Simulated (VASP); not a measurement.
## TiCdO6: single point with LDA

TiCdO6:

```
O Cd Ti
1.0
     5.42547    0.00000    0.00000
    -2.71273    4.69859    0.00000
    -2.71273    1.56620    3.27211
O Cd Ti
6 1 1
Direct
  0.48297 0.93558 0.17799
  0.06442 0.36941 0.17799
  0.63059 0.51703 0.17799
  0.51703 0.06442 0.82201
  0.93558 0.63059 0.82201
  0.36941 0.48297 0.82201
  0.00000 0.00000 0.00000
  0.50000 0.50000 0.50000
```

The cell was built by a generator and needn't be a form met in nature.

```json
{
  "Program": "VASP 6.6.1",
  "Task": "single point",
  "Functional": "LDA",
  "Potentials or basis": "VASP PAW LDA potentials, release 64 (O, Cd, Ti_sv)",
  "Cutoff": "520 eV",
  "k mesh": "4 × 4 × 4",
  "Occupations": "fermi-dirac, width 0.0183 eV",
  "Spin": "no spin polarisation"
}
```

```json
{
 "Pressure": "6.7 GPa",
 "Largest force": "0.334 eV/Å",
 "Band gap on the k mesh": "1.76 eV, direct"
}
```

Forces on the atoms (eV/Å):
```
O   -0.186  0.016  0.278
O    0.079 -0.169  0.278
O    0.107  0.153  0.278
O    0.186 -0.016 -0.278
O   -0.079  0.169 -0.278
O   -0.107 -0.153 -0.278
Cd   0.000  0.000  0.000
Ti   0.000  0.000  0.000
```

Stress tensor (GPa, compression positive):
```
6.35 0.00 0.00
0.00 6.35 0.00
0.00 0.00 7.50
```

Levels at points of the mesh, in eV from the valence-band top:
```csv
k point,band 27,band 28,band 29,band 30,band 31,band 32,band 33,band 34
"(0.00, 0.00, 0.00)",-2.13,-1.01,-0.93,-0.93,2.68,3.32,3.51,3.51
"(0.50, 0.00, 0.00)",-1.36,-1.18,-0.55,-0.25,2.36,2.49,2.93,3.17
"(0.50, 0.50, 0.00)",-1.27,-0.61,-0.37,-0.24,1.86,2.12,2.95,3.66
"(0.00, 0.00, 0.50)",-0.22,-0.22,0.00,0.00,1.76,2.02,2.02,3.85
```

Wall time 81 s on 1 thread of Intel(R) Xeon(R) Platinum 8488C (Sapphire Rapids) (shared host), peak memory 0.21 GiB.

Caveat: the k mesh is coarse (spacing up to 0.48 Å⁻¹), so the values aren't converged. A k mesh can miss the band edges.
